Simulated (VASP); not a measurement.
Consider the following.

```xyz
4
Lattice="4.5086 2.4861 2.4861 2.4861 4.5086 2.4861 2.4861 2.4861 4.5086" Properties=species:S:1:pos:R:3 pbc="T T T"
Fe     0.0000     0.0000     0.0000
Fe     4.7404     4.7404     4.7404
O      2.3702     2.3702     2.3702
O      7.1106     7.1106     7.1106
```
Starting moments (μB, in the order of the record's atoms Fe Fe O O): 4.0 -4.0 0.0 0.0.

These are PBE GGA, VASP's PBE PAW potentials (set 64) (plane waves; VASP 6.6.1) values and carry that method's errors. Numerical set-up: 520 eV cut-off, 11×11×11 Γ-centred mesh, first-order Methfessel-Paxton smearing of 0.10 eV, potentials Fe O.

### Question
Estimate the cell moment, energy per atom (σ→0), band gap (on the k-mesh) with the smallest direct gap where there is one.

### Answer

```
Item                                                         Value
------------------------  ----------------------------------------
band gap (on the k-mesh)  none (metal, semimetal or under 0.01 eV)
cell moment                                                0.00 μB
energy per atom (σ→0)                               -7.488 eV/atom
```

### Question
Give the moment on each site (PAW-sphere projection).

### Answer

| site | moment (μB) |
|---|---|
| Fe1 | 3.39 |
| Fe2 | -3.39 |
| O3 | 0.00 |
| O4 | 0.00 |

The absolute energy has meaning only against runs of the same code, potentials and settings.

The compound is FeO in the rock salt, AFM-II order structure. It was relaxed first. The start is the result of an earlier pass.
